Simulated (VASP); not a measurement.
Method: HSE06 screened hybrid, VASP's PBE PAW potentials (set 64) (plane waves; VASP).

A VASP calculation is set up with these files.

### INCAR
```
PRECFOCK = Fast
NELM = 50
EDIFF = 1E-5
ALGO = Normal   # blocked Davidson
MAGMOM = 63*0.0317
SIGMA = 0.05
NUPDOWN = 2
ISPIN = 2
LWAVE = .FALSE.
AEXX = 0.25
NELECT = 252.0
LASPH = .TRUE.   # aspherical one-centre terms
NELMIN = 4
LHFCALC = .TRUE.
ISMEAR = 0   # Gaussian
SYSTEM = NSi62
HFSCREEN = 0.2   # 1/Angstrom
PREC = Normal
ISIF = 0
LREAL = Auto
LCHARG = .FALSE.
ENCUT = 400   # plane-wave cut-off (eV)
GGA = PE   # PBE
ISYM = 0
LORBIT = 10
```

**KPOINTS**
```
Automatic mesh
0
Gamma
1 1 1
0 0 0
```

File POSCAR:
```
NSi62
1.0
 10.9370747000   0.0000000000   0.0000000000
  0.0000000000  10.9370747000   0.0000000000
  0.0000000000   0.0000000000  10.9370747000
Si N
62 1
Cart
  5.4530362701  10.9272617991  10.9268619090
  6.8895004988   1.3330495326   1.3323868673
  8.2224713983   2.7136796144  10.8912659263
  9.6033758934   4.0455033470   1.3327010873
  8.2237751818  10.8952905642   2.7159999596
  9.6048670925   1.3319249377   4.0517559293
  0.0019371506  10.9346464146  10.9322257326
  1.4131851618   1.3486746674   1.3469175060
  2.7645252533   2.7436922237  10.9365672558
  4.1527285604   4.1097320827   1.4107519700
  5.4628812156   5.4730643026   0.0019207439
  6.8256476803   6.7805070984   1.4131831362
  8.1932295257   8.1714965378   0.0003957548
  9.5872856082   9.5238186540   1.3473215576
  2.7675730682   0.0052588353   2.7412602273
  4.1605542747   1.4183953348   4.1090719854
  5.5430959154   2.6972819525   2.6842004182
  8.2403400322   5.3912306390   2.6863861827
  9.5181087890   6.7753539743   4.1100760581
  5.4675160580   0.0069803506   5.4708227141
  6.8350372015   1.4182529920   6.7752035961
  8.2354573403   2.7049767292   5.3712224890
  9.5199900358   4.1020502478   6.7771070977
  8.1914804085   0.0068799548   8.1668162879
  9.5885254601   1.3479377130   9.5220458362
  0.0097225355   5.4838992294  10.9272000637
  1.4206929747   6.8023034065   1.4289995484
  2.7207532418   8.2164151135   0.0439430476
  4.1343832592   9.5161833946   1.4293187163
  0.0425935745   2.7120939409   2.7158054733
  1.3759403888   4.0971214507   4.0938417556
  2.8400081196   5.4718423819   2.8660064747
  4.2488203578   6.6877961925   4.4332227140
  5.4648791457   8.0969562822   2.8665253525
  6.8397727165   9.5607584914   4.0937598457
  0.0114567389  10.9251958590   5.4786921187
  1.4184504325   1.4296616570   6.7994962684
  2.8376189003   2.8669958513   5.4667156763
  4.2452658217   4.4304182807   6.6937167296
  6.5063450156   6.6912864175   6.6937402662
  8.0701359271   8.0993192656   5.4666323139
  9.5072514335   9.5182145199   6.7997638068
  2.7206674492   0.0487828377   8.2137883759
  4.1355387317   1.4286509663   9.5166465130
  5.4706557520   2.8648387561   8.0968365037
  6.8406286246   4.0961721192   9.5601105704
  8.0722679852   5.4665303979   8.0970898337
  9.5080356579   6.8009408482   9.5169497959
 10.9312407528   8.1691329266   2.7405788017
  1.3868900882   9.5483657150   4.1008299798
 10.9309805303   5.4700408653   5.4715986099
  1.3382148407   6.8585441600   6.8540450783
  2.7368347927   8.2002755261   5.5041567282
  4.0785274744   9.5990492031   6.8538239701
 10.9301205525   2.7458311360   8.1674643752
  1.3825302629   4.1024556130   9.5500752881
  2.7318951340   5.5115117545   8.2015592772
  4.0788976911   6.8581151707   9.5959324682
  5.4254108075   8.2049907221   8.2009680474
  6.8331093157   9.5536089169   9.5503085147
 10.8887094300   8.2164276069   8.2136403164
  1.3655768849   9.5712858261   9.5687657097
  5.1177939511   5.8191847542   5.8258460594
```

POTCAR, in this order: Si N (PBE.64 set). Program: vasp_gam. Read from the step before: WAVECAR.

The resulting files:

### OSZICAR
```
       N       E                     dE             d eps       ncg     rms          rms(c)
DAV:   1    -0.396469138053E+03   -0.39647E+03   -0.12511E+01   640   0.797E+00    0.187E+01
DAV:   2    -0.396698440105E+03   -0.22930E+00   -0.59518E-01   704   0.156E+00    0.122E+01
DAV:   3    -0.396700952126E+03   -0.25120E-02   -0.94456E-02   712   0.580E-01    0.738E+00
DAV:   4    -0.396700124773E+03    0.82735E-03   -0.32104E-02   696   0.297E-01    0.428E+00
DAV:   5    -0.396700973438E+03   -0.84866E-03   -0.16923E-02   696   0.168E-01    0.248E+00
DAV:   6    -0.396702766438E+03   -0.17930E-02   -0.14638E-02   728   0.122E-01    0.143E+00
DAV:   7    -0.396705584658E+03   -0.28182E-02   -0.16410E-02   696   0.121E-01    0.816E-01
DAV:   8    -0.396708722666E+03   -0.31380E-02   -0.15820E-02   728   0.104E-01    0.484E-01
DAV:   9    -0.396711747194E+03   -0.30245E-02   -0.14421E-02   704   0.997E-02    0.298E-01
DAV:  10    -0.396714385412E+03   -0.26382E-02   -0.11818E-02   736   0.916E-02    0.198E-01
DAV:  11    -0.396716427481E+03   -0.20421E-02   -0.86653E-03   720   0.799E-02    0.143E-01
DAV:  12    -0.396717863508E+03   -0.14360E-02   -0.58115E-03   736   0.686E-02    0.109E-01
DAV:  13    -0.396718794307E+03   -0.93080E-03   -0.35747E-03   712   0.551E-02    0.848E-02
DAV:  14    -0.396719355402E+03   -0.56109E-03   -0.20529E-03   744   0.429E-02    0.658E-02
DAV:  15    -0.396719676750E+03   -0.32135E-03   -0.11246E-03   712   0.325E-02    0.507E-02
DAV:  16    -0.396719853369E+03   -0.17662E-03   -0.59121E-04   728   0.239E-02    0.385E-02
DAV:  17    -0.396719947680E+03   -0.94311E-04   -0.30459E-04   696   0.175E-02    0.289E-02
DAV:  18    -0.396719997069E+03   -0.49388E-04   -0.15318E-04   656   0.126E-02    0.214E-02
DAV:  19    -0.396720022563E+03   -0.25494E-04   -0.77212E-05   600   0.931E-03    0.158E-02
DAV:  20    -0.396720035594E+03   -0.13031E-04   -0.38370E-05   496   0.680E-03    0.114E-02
DAV:  21    -0.396720042290E+03   -0.66960E-05   -0.19856E-05   440   0.521E-03
   1 F= -.39672004E+03 E0= -.39672004E+03  d E =-.206880E-11  mag=     2.0000
```

### OUTCAR
```
------------------------ aborting loop because EDIFF is reached ----------------------------------------
  volume of cell :     1308.29
      direct lattice vectors                 reciprocal lattice vectors
    10.937074700  0.000000000  0.000000000     0.091432127  0.000000000  0.000000000
     0.000000000 10.937074700  0.000000000     0.000000000  0.091432127  0.000000000
     0.000000000  0.000000000 10.937074700     0.000000000  0.000000000  0.091432127
 POSITION                                       TOTAL-FORCE (eV/Angst)
 -----------------------------------------------------------------------------------
      5.45304     10.92726     10.92686         0.209703      0.047395      0.028219
      6.88950      1.33305      1.33239        -0.111513     -0.096304     -0.072328
      8.22247      2.71368     10.89127        -0.000355     -0.016980      0.020238
      9.60338      4.04550      1.33270         0.015099     -0.053364     -0.019075
      8.22378     10.89529      2.71600         0.007450      0.060618     -0.025372
      9.60487      1.33192      4.05176         0.054576     -0.084804      0.073275
      0.00194     10.93465     10.93223        -0.006983      0.059736      0.022012
      1.41319      1.34867      1.34692        -0.014621     -0.064088     -0.051664
      2.76453      2.74369     10.93657        -0.020805      0.272118      0.060740
      4.15273      4.10973      1.41075        -0.087453     -0.289363     -0.123149
      5.46288      5.47306      0.00192        -0.011105      0.037567      0.013758
      6.82565      6.78051      1.41318        -0.031106     -0.105770     -0.028043
      8.19323      8.17150      0.00040        -0.015160      0.079787      0.033632
      9.58729      9.52382      1.34732         0.021292     -0.021947     -0.025421
      2.76757      0.00526      2.74126         0.001456      0.090543      0.123908
      4.16055      1.41840      4.10907        -0.011374     -0.107909     -0.096564
      5.54310      2.69728      2.68420        -0.152266      0.207135     -0.161580
      8.24034      5.39123      2.68639         0.064700      0.118834     -0.015898
      9.51811      6.77535      4.11008         0.015992     -0.107962     -0.010090
      5.46752      0.00698      5.47082         0.001133      0.059852      0.009082
      6.83504      1.41825      6.77520         0.039497     -0.090564     -0.023286
      8.23546      2.70498      5.37122         0.189148      0.212122      0.215751
      9.51999      4.10205      6.77711         0.096444     -0.264061      0.051718
      8.19148      0.00688      8.16682        -0.068955      0.076335      0.017685
      9.58853      1.34794      9.52205         0.045445     -0.059299     -0.000513
      0.00972      5.48390     10.92720        -0.008635     -0.061635      0.019387
      1.42069      6.80230      1.42900        -0.036127      0.088676     -0.043439
      2.72075      8.21642      0.04394         0.014480      0.043758      0.000153
      4.13438      9.51618      1.42932        -0.137155      0.003779     -0.072559
      0.04259      2.71209      2.71581        -0.011358     -0.012160     -0.014045
      1.37594      4.09712      4.09384         0.031645      0.021574      0.032941
      2.84001      5.47184      2.86601        -0.037276     -0.200113     -0.049757
      4.24882      6.68780      4.43322        -0.005852     -0.045185      0.301504
      5.46488      8.09696      2.86653         0.205440      0.087414     -0.026124
      6.83977      9.56076      4.09376        -0.030970     -0.039403      0.034504
      0.01146     10.92520      5.47869        -0.007832      0.047213     -0.159267
      1.41845      1.42966      6.79950        -0.028217     -0.073640      0.128764
      2.83762      2.86700      5.46672        -0.046094     -0.017630     -0.191555
      4.24527      4.43042      6.69372         0.011388      0.250541     -0.021458
      6.50635      6.69129      6.69374        -0.291686     -0.032577      0.004239
      8.07014      8.09932      5.46663         0.013981      0.073985     -0.163466
      9.50725      9.51821      6.79976         0.050516     -0.001277      0.126583
      2.72067      0.04878      8.21379         0.016214      0.036655     -0.016587
      4.13554      1.42865      9.51665        -0.125239     -0.072566      0.014150
      5.47066      2.86484      8.09684         0.196482     -0.028494      0.058852
      6.84063      4.09617      9.56011        -0.030683      0.021824     -0.028623
      8.07227      5.46653      8.09709         0.052447     -0.166972      0.034221
      9.50804      6.80094      9.51695         0.027682      0.081992      0.017062
     10.93124      8.16913      2.74058        -0.019974      0.069248      0.032797
      1.38689      9.54837      4.10083        -0.023565     -0.068199     -0.043781
     10.93098      5.47004      5.47160        -0.015785      0.038575      0.024151
      1.33821      6.85854      6.85405         0.001013     -0.065991     -0.037174
      2.73683      8.20028      5.50416         0.011124      0.050705      0.089377
      4.07853      9.59905      6.85382         0.025448     -0.030305     -0.022610
     10.93012      2.74583      8.16746        -0.033025      0.231232      0.028577
      1.38253      4.10246      9.55008        -0.004821     -0.229923     -0.006329
      2.73190      5.51151      8.20156        -0.014181      0.129637      0.020380
      4.07890      6.85812      9.59593         0.036382     -0.061159     -0.004408
      5.42541      8.20499      8.20097        -0.042137      0.040693     -0.013325
      6.83311      9.55361      9.55031         0.014360     -0.084873     -0.001115
     10.88871      8.21643      8.21364         0.018117      0.036668     -0.014206
      1.36558      9.57129      9.56877        -0.010664     -0.022303      0.004112
      5.11779      5.81918      5.82585         0.004318      0.000610     -0.058961
 -----------------------------------------------------------------------------------
    total drift:                                0.038994     -0.021784     -0.027828
  FREE ENERGIE OF THE ION-ELECTRON SYSTEM (eV)
  ---------------------------------------------------
  free  energy   TOTEN  =      -396.7200422897 eV

  energy  without entropy=     -396.7200422897  energy(sigma->0) =     -396.72004229

  exchange ACFDT corr.  =         0.00000000  see jH, gK, PRB 81, 115126

 total charge

# of ion       s       p       d       tot
------------------------------------------
    1        0.751   0.928   0.000   1.678
    2        0.749   0.956   0.000   1.705
    3        0.749   0.961   0.000   1.710
    4        0.750   0.958   0.000   1.707
    5        0.748   0.961   0.000   1.709
    6        0.749   0.957   0.000   1.706
    7        0.750   0.953   0.000   1.703
    8        0.747   0.959   0.000   1.706
    9        0.752   0.941   0.000   1.693
   10        0.750   0.945   0.000   1.695
   11        0.749   0.958   0.000   1.707
   12        0.752   0.942   0.000   1.694
   13        0.755   0.937   0.000   1.692
   14        0.748   0.959   0.000   1.706
   15        0.755   0.937   0.000   1.692
   16        0.752   0.937   0.000   1.689
   17        0.788   0.879   0.000   1.667
   18        0.789   0.855   0.000   1.644
   19        0.752   0.941   0.000   1.693
   20        0.749   0.958   0.000   1.707
   21        0.752   0.938   0.000   1.690
   22        0.790   0.877   0.000   1.667
   23        0.750   0.944   0.000   1.694
   24        0.754   0.939   0.000   1.693
   25        0.747   0.959   0.000   1.707
...
```
(Selected blocks of OUTCAR.)

The cell is charged, with a uniform compensating background. The supercell is sampled at Γ alone, which is coarse: total energies, pressure and levels can be off, energies of defects by several tenths of an eV.

The cell is a supercell with a defect, built from Si (diamond): N_Si-vac_Si, charge +1. NUPDOWN holds it in a triplet (2 μB), which need not be its ground state: the lowest empty spin-down level (5.39 eV) lies below the highest filled spin-up level (5.54 eV). A singlet has to be run for comparison. The cell's shape comes from a PBE relaxation.
